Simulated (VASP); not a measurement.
# LiCa (Fm-3m) in VASP: further runs, part 2 of 2

VASP 6.6.1. The steps go on from the part before.

## 5. Single point, PBE

This run uses another cell than the first one, of 33.39 Å³/atom, 1.631 times its volume.

INCAR reads:

```
ALGO = Normal
EDIFF = 1E-6
ENCUT = 520
GGA = PE
ISIF = 2
ISMEAR = 0
LASPH = T
LCHARG = F
LREAL = F
LWAVE = F
NBANDS = 14
NELM = 80
PREC = Accurate
SIGMA = 0.1
```

KPOINTS reads:

```
k-points
0
Gamma
  16 16 16
```

POSCAR reads:

```
LiCa
1.0
    0.0000000000      3.2202281783      3.2202281783
    3.2202281783      0.0000000000      3.2202281783
    3.2202281783      3.2202281783      0.0000000000
Li Ca
1 1
Direct
    0.0000000000      0.0000000000      0.0000000000
    0.5000000000      0.5000000000      0.5000000000
```

Potentials or basis: VASP PAW PBE potentials, release 64 (Li_sv, Ca_sv).

Launch:

```bash
> cat potpaw_PBE.64/Li_sv/POTCAR potpaw_PBE.64/Ca_sv/POTCAR > POTCAR
> mpirun -np 1 vasp_std > vasp.out
```

OUTCAR:

```text
EDIFF = 1E-6
   ENCUT = 520
   GGA = PE
   ISIF = 2
   ISMEAR = 0
   LASPH = T
   LREAL = F
   NELM = 80
   PREC = Accurate

 ion  position               nearest neighbor table
   1  0.000  0.000  0.000-
   2  0.500  0.500  0.500-

  LATTYP: Found a face centered cubic cell.
 ALAT       =     6.4404563566

  Lattice vectors:

 A1 = (   0.0000000000,   3.2202281783,   3.2202281783)
 A2 = (   3.2202281783,   0.0000000000,   3.2202281783)
 A3 = (   3.2202281783,   3.2202281783,   0.0000000000)

Analysis of symmetry for initial positions (statically):
=====================================================================
 Subroutine PRICEL returns:
 Original cell was already a primitive cell.

 Routine SETGRP: Setting up the symmetry group for a
 face centered cubic supercell.

 Subroutine GETGRP returns: Found 48 space group operations
 (whereof 48 operations were pure point group operations)
 out of a pool of 48 trial point group operations.

The static configuration has the point symmetry O_h .

Analysis of symmetry for dynamics (positions and initial velocities):
=====================================================================
 Subroutine PRICEL returns:
 Original cell was already a primitive cell.

 Routine SETGRP: Setting up the symmetry group for a
 face centered cubic supercell.

 Subroutine GETGRP returns: Found 48 space group operations
 (whereof 48 operations were pure point group operations)
 out of a pool of 48 trial point group operations.

The dynamic configuration has the point symmetry O_h .

 Subroutine INISYM returns: Found 48 space group operations
 (whereof 48 operations are pure point group operations),
 and found     1 'primitive' translations

----------------------------------------------------------------------------------------

                                     Primitive cell

  volume of cell :      66.7867

  direct lattice vectors                    reciprocal lattice vectors
[... 112 lines left out ...]
   GGA     = PE    functional components
   LHFCALC =     F    Hartree Fock is set to
   AEXX    =    0.0000 exact exchange contribution
   IVDW    =     0    specifies the selected vdW correction
   LEPSILON=     F    determine dielectric tensor
   LRPA    =     F    only Hartree local field effects (RPA)
 non-spin polarized calculation
 Gauss-broadening in eV      SIGMA  =   0.10
  energy-cutoff  :      520.00
  volume of cell :       66.79
 maximum number of plane-waves:      1824
 NGX is ok and might be reduce to    36
   NGX = 17   NGY = 17   NGZ = 17

 number of electron      12.9999993 magnetization

 Free energy of the ion-electron system (eV)
  ---------------------------------------------------
  ext. energy  EPLUGINS =         0.00000000
  ---------------------------------------------------
  free energy    TOTEN  =        -3.40479082 eV

  energy without entropy =       -3.39640977  energy(sigma->0) =       -3.40060030

 E-fermi :   1.3094     XC(G=0):  -7.3203

 val. band max:        1.2967323470   @ k =   0.5000   0.3750   0.0000
 cond. band min:       1.3371780288   @ k =  -0.3125   0.1875   0.0000
 fundamental gap:      0.0404456819
 Fermi energy:         1.3094391995

 k-point     1 :       0.0000    0.0000    0.0000
  band No.  band energies     occupation
      1     -45.7125      2.00000
      2     -40.9529      2.00000
      3     -21.9181      2.00000
      4     -21.9181      2.00000
      5     -21.9181      2.00000
      6      -2.4469      2.00000
      7       3.2860      0.00000
      8       3.2860      0.00000
      9       3.2860      0.00000
     10       3.8758      0.00000
     11       3.8758      0.00000
     12       6.2072      0.00000
     13       6.2073      0.00000
     14       6.2073      0.00000
[... 377 lines left out ...]
      1     -45.7125      2.00000
      2     -40.9528      2.00000
      3     -21.9205      2.00000
      4     -21.9189      2.00000
      5     -21.9183      2.00000
      6      -2.3331      2.00000
      7       3.0924      0.00000
      8       3.2431      0.00000
      9       3.3404      0.00000
     10       3.6673      0.00000
     11       3.8468      0.00000
     12       6.1786      0.00000
     13       6.2033      0.00000
     14       6.5745      0.00000

 [... further k-points ...]
[... 5 lines left out ...]
  --------------------------------------------------------------------------------------
  -------------------------------------------------------------------------------------
  Total       -0.0007783     -0.0007783     -0.0007783     -0.0000000     -0.0000000      0.0000000
  in kB       -0.0186710     -0.0186710     -0.0186710     -0.0000000     -0.0000000      0.0000000
  external PRESSURE =      -0.0186710 kB  Pullay stress =       0.0000000 kB

 VOLUME and BASIS-vectors are now :
 -----------------------------------------------------------------------------
  energy-cutoff  :      520.00
  volume of cell :       66.79
      direct lattice vectors                 reciprocal lattice vectors
     0.000000000  3.220228178  3.220228178    -0.155268500  0.155268500  0.155268500
     3.220228178  0.000000000  3.220228178     0.155268500 -0.155268500  0.155268500
     3.220228178  3.220228178  0.000000000     0.155268500  0.155268500 -0.155268500

 POSITION                                       TOTAL-FORCE (eV/Angst)
 -----------------------------------------------------------------------------------
      0.00000      0.00000      0.00000         0.000000     -0.000000      0.000000
      3.22023      3.22023      3.22023        -0.000000      0.000000     -0.000000
 -----------------------------------------------------------------------------------
    total drift:                                0.000000      0.000000      0.000000

  FREE ENERGIE OF THE ION-ELECTRON SYSTEM (eV)
  ---------------------------------------------------
  free  energy   TOTEN  =        -3.4047908209 eV

  energy  without entropy=       -3.3964097696  energy(sigma->0) =       -3.40060030
```

OSZICAR:

```text
N       E                     dE             d eps       ncg     rms          rms(c)
DAV:   1     0.832988193376E+02    0.83299E+02   -0.53617E+03  4060   0.801E+02
DAV:   2     0.140036970880E+01   -0.81898E+02   -0.80475E+02  4888   0.223E+02
DAV:   3    -0.330661261685E+01   -0.47070E+01   -0.46425E+01  7556   0.410E+01
DAV:   4    -0.340904629585E+01   -0.10243E+00   -0.10235E+00  4778   0.613E+00
DAV:   5    -0.341119564950E+01   -0.21494E-02   -0.21480E-02  6326   0.778E-01    0.253E+00
DAV:   6    -0.340845579624E+01    0.27399E-02   -0.64113E-03  4572   0.803E-01    0.151E+00
DAV:   7    -0.340470028303E+01    0.37555E-02   -0.14506E-02  5042   0.118E+00    0.109E-01
DAV:   8    -0.340477591515E+01   -0.75632E-04   -0.11702E-03  6146   0.196E-01    0.257E-02
DAV:   9    -0.340478934979E+01   -0.13435E-04   -0.11748E-04  5822   0.825E-02    0.581E-03
DAV:  10    -0.340479167858E+01   -0.23288E-05   -0.36827E-06  5410   0.158E-02    0.161E-03
DAV:  11    -0.340479082089E+01    0.85768E-06   -0.30797E-07  2738   0.508E-03
   1 F= -.34047908E+01 E0= -.34006003E+01  d E =-.838105E-02
```

Wall time 1.9 min (1 thread of Intel Xeon Platinum 8488C (Sapphire Rapids), shared host); peak memory 0.29 GiB.

What came out:

```
Free energy            : -3.4048 eV
Band gap on the k mesh : none (metal or under the smearing width)
```

Levels at points of the mesh, in eV from the Fermi level:
```csv
k point,band 4,band 5,band 6,band 7,band 8,band 9
"(0.00, 0.00, 0.00)",-23.23,-23.23,-3.76,1.98,1.98,1.98
"(0.50, 0.00, 0.00)",-23.23,-23.23,-1.66,-0.87,1.29,1.29
"(0.50, 0.50, 0.00)",-23.24,-23.24,-0.63,-0.61,0.73,2.37
```

Caveat: the cutoff is under 1.25 times the usual one of these potentials, so pressure, stress and relaxed cells hold a basis-set (Pulay) error.

## 6. Overview

```csv
task,cell,k mesh,cutoff (eV),gap on the mesh (eV)
single point,"Fm-3m, 20.48 Å³/atom",6 × 6 × 6,520,none
single point,"Fm-3m, 33.3 Å³/atom",6 × 6 × 6,520,none
relaxation of cell and atoms,relaxed,6 × 6 × 6,600,none
single point,"Fm-3m, 33.39 Å³/atom",16 × 16 × 16,520,none
```

Alike in all rows: level PBE; potentials or basis VASP PAW PBE potentials, release 64 (Li_sv, Ca_sv); no spin polarisation; smearing gaussian 0.1 eV.

Every run on the cell as given and a fine mesh finds a metal.

Caveats: the cutoff is under 1.25 times the usual one of these potentials, so pressure, stress and relaxed cells hold a basis-set (Pulay) error; the volume moved by over 15 % at a fixed basis, so the end points are rough (some runs).

Total energies depend on the potentials used, so only differences within one code and one set of settings carry meaning.
